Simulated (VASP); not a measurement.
ZnS (zinc blende): the mBJ gap over mesh and path against the volume, with the cell scaled uniformly; PBEsol's own equilibrium is at 19.199 Å³/atom. VASP (PAW), 400 eV cut-off, 10×10×10 Γ-centred mesh, Gaussian smearing of 0.050 eV, potentials Zn S. mBJ is a potential without an energy functional, so only the levels count. Fit the value as a straight line in ln V.

```tsv
V (Å³/atom)	mBJ gap over mesh and path (eV)
16.895	4.091
17.471	4.171
18.047	4.045
18.623	3.922
19.199	3.799
19.775	3.687
```

Problem. Fit the rows as the text says and predict the value at 20.351.

Solution. The slope against ln V is -2.94 eV. It is not the deformation potential of one gap: the direct gap at Γ widens on compression, but at the smallest volume the lowest gap has turned over, as expected once the conduction-band minimum leaves Γ and the gap becomes indirect. That row flattens the line. The line misses the rows by up to 0.098 and gives 3.642 at 20.351. The run gave 3.577, -0.065 from the line.

Left out are failed runs and those whose mesh is unfit for this quantity.

The compound is ZnS in the zinc blende structure.
